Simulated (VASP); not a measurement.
Wanted: the native input for a VASP 6.6.1 run.

```
Task                   : relaxation of cell and atoms
Functional             : PBE
Potentials or basis    : VASP PAW PBE potentials, release 64 (Sb)
Cutoff                 : 500 eV
k mesh                 : 11 × 11 × 3
Occupations            : fermi-dirac, width 0.1 eV
Spin                   : no spin polarisation
Dipole correction      : no
Further INCAR settings : ALGO = Normal; EDIFF = 1e-07; IBRION = 2; EDIFFG = -0.01; NSW = 80; ISIF = 3
```

The structure of Sb lies in POSCAR:

```
Sb
1.0
    3.3749600568      0.0000000000      0.0000000000
   -1.6874800284      2.9228011460      0.0000000000
    0.0000000000      0.0000000000     11.0226195456
Sb
4
Direct
    0.0000000000      0.0000000000      0.0000000000
    0.0000000000      0.0000000000      0.5000000000
    0.3333333333      0.6666666667      0.2500000000
    0.6666666667      0.3333333333      0.7500000000
```

This isn't the form of Sb at room conditions, which is rhombohedral.

One way to write it, as run:

INCAR

```
PREC = Accurate
ENCUT = 500
EDIFF = 1E-7
ISMEAR = -1
SIGMA = 0.1
LREAL = F
LASPH = T
NELM = 120
ALGO = Normal
ISIF = 3
LWAVE = F
LCHARG = F
GGA = PE
IBRION = 2
NSW = 80
EDIFFG = -0.01
GGA_COMPAT = F
NELMIN = 4
```

KPOINTS

```
regular mesh
0
Gamma
  11 11 3
```

Potentials or basis: VASP PAW PBE potentials, release 64 (Sb).

Run with:

```console
$ cat potpaw_PBE.64/Sb/POTCAR > POTCAR
$ mpirun -np 1 vasp_std > vasp.out
```

It gave:

```
Relaxed volume                        : 27.37 Å³/atom
Relaxed cell                          : a = 3.340 Å, b = 3.340 Å, c = 11.329 Å, α = 90.00°, β = 90.00°, γ = 120.00°
Space group after relaxing (to 0.1 Å) : P6_3/mmc (No. 194)
Energy gained by relaxing             : 4.1 meV/atom
Ionic steps                           : 6
Pressure after relaxing               : 0.0 GPa
Band gap on the k mesh                : zero (bands 10 and 11 overlap by 6.83 eV)
```

Caveat: the highest band is partly filled, so the run has too few bands; spin-orbit coupling is left out, which moves the levels of the heavy elements.

Wall time 2.7 min on 1 thread of Intel(R) Xeon(R) Processor (Emerald Rapids) (shared host), peak memory 0.26 GiB.
